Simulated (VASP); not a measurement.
# Si (a cell with a defect) in VASP: a series of runs, part 3 of 3

VASP 6.6.1. The steps go on from the part before.

### 4 Single point, LDA

Input file INCAR:

```
SYSTEM = Si
PREC = Accurate ; ENCUT = 520
EDIFF = 1E-6 ; ISMEAR = 0
SIGMA = 0.05 ; LREAL = Auto
LASPH = .True. ; NELM = 60
ALGO = Normal ; ISIF = 2
LWAVE = .False. ; LCHARG = .True.
LELF = .True. ; LVHAR = .True.
NBANDS = 163 ; NELECT = 250.0
```

Input file KPOINTS:

```
regular mesh
0
Gamma
  1 1 1
  0 0 0
```

Input file POSCAR:

```
Si
1.0
   10.8600000000      0.0000000000      0.0000000000
    0.0000000000     10.8600000000      0.0000000000
    0.0000000000      0.0000000000     10.8600000000
Si
63
Direct
    0.5018883978      0.0003347145     -0.0000274401
    0.6243411602      0.1273919890      0.1257058932
    0.7503495396      0.2497341621     -0.0003208103
    0.8726714549      0.3757548803      0.1257209024
    0.7500470534      0.0003168508      0.2481915285
    0.8765411602      0.1235393186      0.3738343462
    0.0015459484     -0.0014662983     -0.0029184162
    0.1229612339      0.1246897790      0.1239341621
    0.2507809392      0.2516301105      0.0016274401
    0.3734035912      0.3825024862      0.1324859116
    0.4990227440      0.5010572744      0.0028399632
    0.6175527624      0.6266894107      0.1325014733
    0.7484291897      0.7492867403      0.0016395028
    0.8753925414      0.8771067219      0.1239343462
    0.2517167587     -0.0005013812      0.2488221915
    0.3754098527      0.1252236648      0.3745948435
    0.4990807551      0.2528162063      0.2509581031
    0.6175900552      0.3824805709      0.3766062615
    0.7472425414      0.5010127072      0.2509717311
    0.8748539595      0.6246755064      0.3745896869
    0.5011635359     -0.0004540516      0.4983587477
    0.6261498158      0.1246946593      0.6271000000
    0.7484526703      0.2516186924      0.4992641805
    0.8753915285      0.3739137201      0.6270949355
    0.7530141805     -0.0015041436      0.7484490792
    0.8754678637      0.1246165746      0.8745581031
   -0.0002661142      0.4981752302     -0.0000279006
    0.1250108656      0.6247026703      0.1245551565
    0.2504829650      0.7496063536     -0.0004769797
    0.3753705341      0.8750842541      0.1245732044
   -0.0002435543      0.2500442910      0.2481920810
    0.1249830571      0.3746754144      0.3747255064
    0.2479526703      0.5127140884      0.2626914365
    0.3316372007      0.6685360958      0.4182507366
    0.4873477901      0.7521185083      0.2627086556
    0.6254100368      0.8751072744      0.3747170350
    0.0070071823     -0.0069373849      0.4980348066
    0.1270899632      0.1221320442      0.6229481584
    0.2504701657      0.2495768877      0.4995466851
    0.3753335175      0.3746380295      0.6250134438
    0.4873825046      0.5126967772      0.5021003683
    0.6254657459      0.6247312155      0.6250089319
    0.7505090239      0.7496164825      0.4995440147
    0.8779247698      0.8730090239      0.6229682320
    0.2519754144     -0.0068286372      0.7431691529
    0.3762081952      0.1235986188      0.8735514733
    0.5018846225      0.2500551565      0.7503132597
    0.6242826888      0.3757980663      0.8774164825
    0.7500365562      0.4981782689      0.7503182320
    0.8764558011      0.6238747698      0.8735775322
    0.0005847145      0.7483421731      0.2488018416
    0.1342728361      0.8657779926      0.3717834254
    0.0005291897      0.4989238490      0.4983533149
    0.1339066298      0.6217416206      0.6161919890
    0.3783161142      0.8660272560      0.6160747698
    0.0015988950      0.2470429098      0.7484340700
    0.1229661142      0.3739088398      0.8746375691
    0.2517211786      0.4988697974      0.7494948435
    0.3754255985      0.6246651934      0.8751693370
    0.5012381215      0.7483436464      0.7494869245
    0.6261548803      0.8771069982      0.8746418969
    0.0068511971      0.7481084715      0.7432165746
    0.1270244936      0.8730546041      0.8721790976
```

Potentials or basis: VASP PAW LDA potentials, release 64 (Si).

Run with:

```
cat potpaw_LDA.64/Si/POTCAR > POTCAR
mpirun -np 1 vasp_gam > vasp.out
```

OUTCAR:

```text
SYSTEM = Si
   PREC = Accurate
   ENCUT = 520
   EDIFF = 1E-6
   ISMEAR = 0
   LREAL = Auto
   LASPH = .True.
   NELM = 60
   ISIF = 2
   NELECT = 250.0

 ion  position               nearest neighbor table
   1  0.502  0.000  1.000-  61 2.34   2 2.35  46 2.35  30 2.36
   2  0.624  0.127  0.126-   3 2.35   1 2.35   5 2.35  17 2.36
   3  0.750  0.250  1.000-   2 2.35   4 2.35  48 2.35  26 2.35
   4  0.873  0.376  0.126-   3 2.35  27 2.35  31 2.35  19 2.36
   5  0.750  0.000  0.248-  14 2.34   2 2.35   6 2.35  36 2.36
   6  0.877  0.124  0.374-   5 2.35  31 2.35  23 2.39  37 2.42
[... 25 lines left out ...]
  32  0.125  0.375  0.375-  53 2.33  33 2.35  39 2.35  31 2.36
  33  0.248  0.513  0.263-  32 2.35  28 2.35  10 2.42  34 2.56
  34  0.332  0.669  0.418-  35 2.56  33 2.56  41 2.56  52 3.07  55 3.08  54 3.08
  35  0.487  0.752  0.263-  36 2.35  30 2.35  12 2.42  34 2.56
  36  0.625  0.875  0.375-  21 2.33  35 2.35  43 2.35   5 2.36
  37  0.007  0.993  0.498-  38 2.35  44 2.35  52 2.39   6 2.42
  38  0.127  0.122  0.623-  45 2.35  37 2.35  39 2.35  56 2.36
  39  0.250  0.250  0.500-  16 2.35  38 2.35  40 2.35  32 2.35
  40  0.375  0.375  0.625-  58 2.33  41 2.35  39 2.35  47 2.36
[... 21 lines left out ...]
  62  0.007  0.748  0.743-  44 2.35  63 2.35  54 2.39  50 2.41
  63  0.127  0.873  0.872-  45 2.35  62 2.35  29 2.35   7 2.36

  LATTYP: Found a simple cubic cell.
 ALAT       =    10.8600000000

  Lattice vectors:

 A1 = (  10.8600000000,   0.0000000000,   0.0000000000)
 A2 = (   0.0000000000,  10.8600000000,   0.0000000000)
 A3 = (   0.0000000000,   0.0000000000,  10.8600000000)

Analysis of symmetry for initial positions (statically):
=====================================================================
 Subroutine PRICEL returns:
 Original cell was already a primitive cell.

 Routine SETGRP: Setting up the symmetry group for a
 simple cubic supercell.

 Subroutine GETGRP returns: Found  1 space group operations
 (whereof  1 operations were pure point group operations)
 out of a pool of 48 trial point group operations.

The static configuration has the point symmetry C_1 .
[... 236 lines left out ...]
   GGA     = CA    functional components
   LHFCALC =     F    Hartree Fock is set to
   AEXX    =    0.0000 exact exchange contribution
   IVDW    =     0    specifies the selected vdW correction
   LEPSILON=     F    determine dielectric tensor
   LRPA    =     F    only Hartree local field effects (RPA)
 non-spin polarized calculation
 Gauss-broadening in eV      SIGMA  =   0.05
  energy-cutoff  :      520.00
  volume of cell :     1280.82
 maximum number of plane-waves:     17229
 NGX is ok and might be reduce to    84
   NGX = 41   NGY = 41   NGZ = 41

 number of electron     249.9999991 magnetization

 Free energy of the ion-electron system (eV)
  ---------------------------------------------------
  ext. energy  EPLUGINS =         0.00000000
  ---------------------------------------------------
  free energy    TOTEN  =      -377.18275677 eV

  energy without entropy =     -377.18275677  energy(sigma->0) =     -377.18275677

 E-fermi :   5.6533     XC(G=0):  -9.5211

 val. band max:        5.3805303985   @ k =   0.0000   0.0000   0.0000
 cond. band min:       6.1019265891   @ k =   0.0000   0.0000   0.0000
 fundamental gap:      0.7213961907
 Fermi energy:         5.6532620784

 k-point     1 :       0.0000    0.0000    0.0000
  band No.  band energies     occupation
      1      -6.2213      2.00000
      2      -5.1869      2.00000
      3      -5.1867      2.00000
      4      -5.1467      2.00000
      5      -5.1464      2.00000
      6      -5.1252      2.00000
[... 129 lines left out ...]
    136       6.7476      0.00000
    137       6.7872      0.00000
 [bands above 137 left out]

------------------------ aborting loop because EDIFF is reached ----------------------------------------

  FORCE on cell =-STRESS in cart. coord.  units (eV):
  Direction    XX          YY          ZZ          XY          YZ          ZX
  --------------------------------------------------------------------------------------
  -------------------------------------------------------------------------------------
  Total      -36.0672046    -36.0726930    -36.0555647      2.4575234     -2.4157119      2.3965920
  in kB      -45.1163119    -45.1231772    -45.1017516      3.0741055     -3.0218036      2.9978867
  external PRESSURE =     -45.1137469 kB  Pullay stress =       0.0000000 kB

 VOLUME and BASIS-vectors are now :
 -----------------------------------------------------------------------------
  energy-cutoff  :      520.00
  volume of cell :     1280.82
      direct lattice vectors                 reciprocal lattice vectors
    10.860000000  0.000000000  0.000000000     0.092081031  0.000000000  0.000000000
     0.000000000 10.860000000  0.000000000     0.000000000  0.092081031  0.000000000
     0.000000000  0.000000000 10.860000000     0.000000000  0.000000000  0.092081031

 POSITION                                       TOTAL-FORCE (eV/Angst)
 -----------------------------------------------------------------------------------
      5.45051      0.00363     10.85970        -0.018126      0.000912      0.007854
      6.78034      1.38348      1.36517        -0.000536     -0.001083      0.000967
      8.14880      2.71211     10.85652         0.000462      0.000962      0.000094
      9.47721      4.08070      1.36533         0.000778      0.000544      0.001358
      8.14551      0.00344      2.69536        -0.007759      0.002173      0.017485
      9.51924      1.34164      4.05984        -0.008389      0.008167     -0.007291
[... 55 lines left out ...]
      0.07440      8.12446      8.07133        -0.029450      0.013770      0.030587
      1.37949      9.48137      9.47186        -0.000256      0.000957      0.015592
 -----------------------------------------------------------------------------------
    total drift:                               -0.004709     -0.001472      0.001347

  FREE ENERGIE OF THE ION-ELECTRON SYSTEM (eV)
  ---------------------------------------------------
  free  energy   TOTEN  =      -377.1827567670 eV

  energy  without entropy=     -377.1827567670  energy(sigma->0) =     -377.18275677
```

OSZICAR:

```text
N       E                     dE             d eps       ncg     rms          rms(c)
DAV:   1     0.120065585038E+04    0.12007E+04   -0.10831E+05   326   0.134E+03
DAV:   2    -0.208282443496E+03   -0.14089E+04   -0.13316E+04   417   0.215E+02
DAV:   3    -0.379693778858E+03   -0.17141E+03   -0.16443E+03   412   0.637E+01
DAV:   4    -0.385350278921E+03   -0.56565E+01   -0.56191E+01   380   0.140E+01
DAV:   5    -0.385501903602E+03   -0.15162E+00   -0.15121E+00   388   0.259E+00    0.279E+01
DAV:   6    -0.379630125206E+03    0.58718E+01   -0.63347E+00   388   0.364E+00    0.165E+01
DAV:   7    -0.377174910151E+03    0.24552E+01   -0.57290E+00   364   0.387E+00    0.313E+00
DAV:   8    -0.377192618005E+03   -0.17708E-01   -0.49804E-01   388   0.133E+00    0.113E+00
DAV:   9    -0.377182760533E+03    0.98575E-02   -0.33020E-02   388   0.399E-01    0.646E-01
DAV:  10    -0.377182430635E+03    0.32990E-03   -0.18147E-02   396   0.235E-01    0.236E-01
DAV:  11    -0.377182720928E+03   -0.29029E-03   -0.21029E-03   356   0.888E-02    0.127E-01
DAV:  12    -0.377182750699E+03   -0.29771E-04   -0.13810E-04   388   0.255E-02    0.635E-02
DAV:  13    -0.377182757384E+03   -0.66851E-05   -0.70470E-05   380   0.156E-02    0.163E-02
DAV:  14    -0.377182756767E+03    0.61727E-06   -0.67645E-06   364   0.555E-03
   1 F= -.37718276E+03 E0= -.37718276E+03  d E =-.337924E-14
```

It took 2.5 min on 1 thread of Intel Xeon 6975P-C (Granite Rapids), shared host; peak memory 0.68 GiB.

What came out:

| Item | Value |
| --- | --- |
| Free energy | -377.1828 eV |
| Largest force | 0.581 eV/Å |

Forces on the atoms (eV/Å):
```
Si  -0.018  0.001  0.008
Si  -0.001 -0.001  0.001
Si   0.000  0.001  0.000
Si   0.001  0.001  0.001
Si  -0.008  0.002  0.017
Si  -0.008  0.008 -0.007
Si  -0.001  0.001  0.004
Si  -0.008  0.002  0.001
Si   0.008  0.009  0.008
Si   0.002 -0.002  0.000
Si   0.001 -0.001  0.002
Si   0.002 -0.004 -0.001
Si  -0.009 -0.007  0.008
Si  -0.002  0.007  0.000
Si   0.007  0.000  0.005
Si  -0.002  0.003  0.002
Si  -0.001  0.003  0.000
Si   0.001 -0.001  0.001
Si  -0.004  0.000 -0.001
Si  -0.003  0.003  0.004
Si  -0.003  0.001 -0.007
Si  -0.002  0.003  0.007
Si  -0.007  0.008 -0.010
Si  -0.003  0.003  0.007
Si  -0.005  0.001  0.002
Si  -0.001  0.001  0.002
Si   0.000  0.019  0.008
Si   0.004 -0.008 -0.001
Si  -0.001  0.002  0.006
Si   0.008 -0.005 -0.001
Si  -0.001  0.008  0.018
Si   0.004 -0.001 -0.006
Si   0.002  0.009  0.006
Si   0.336 -0.337 -0.333
Si  -0.007  0.001  0.005
Si   0.001 -0.005 -0.006
Si  -0.028  0.027  0.008
Si  -0.003  0.016  0.003
Si   0.000  0.006  0.000
Si   0.007 -0.001 -0.002
Si  -0.010  0.010 -0.007
Si   0.002 -0.009 -0.002
Si  -0.005  0.001  0.000
Si  -0.016  0.002  0.002
Si  -0.010  0.028  0.028
Si   0.010  0.009  0.009
Si  -0.020  0.008  0.000
Si  -0.001  0.000 -0.001
Si  -0.008  0.020 -0.001
Si  -0.009 -0.011  0.009
Si  -0.001 -0.007  0.005
Si  -0.078  0.079 -0.002
Si  -0.003  0.001 -0.007
Si  -0.075 -0.003  0.073
Si   0.003  0.077  0.073
Si  -0.001  0.004  0.002
Si  -0.008  0.001  0.003
Si   0.008  0.001  0.003
Si  -0.003  0.003  0.004
Si  -0.003 -0.008  0.002
Si   0.000  0.007  0.003
Si  -0.029  0.014  0.031
Si   0.000  0.001  0.016
```

Levels at points of the mesh, in eV from the Fermi level:
| k point | band 121 | band 122 | band 123 | band 124 | band 125 | band 126 | band 127 | band 128 | band 129 | band 130 |
| --- | --- | --- | --- | --- | --- | --- | --- | --- | --- | --- |
| (0.00, 0.00, 0.00) | -1.01 | -1.01 | -0.41 | -0.41 | -0.27 | 0.45 | 0.45 | 0.53 | 0.62 | 0.62 |

Caveat: the k points lie up to 0.58 Å⁻¹ apart; the cell carries a net charge on a neutralising background, which shifts energy and pressure; the cell is charged against a uniform background, so pressure and absolute levels hang on convention.
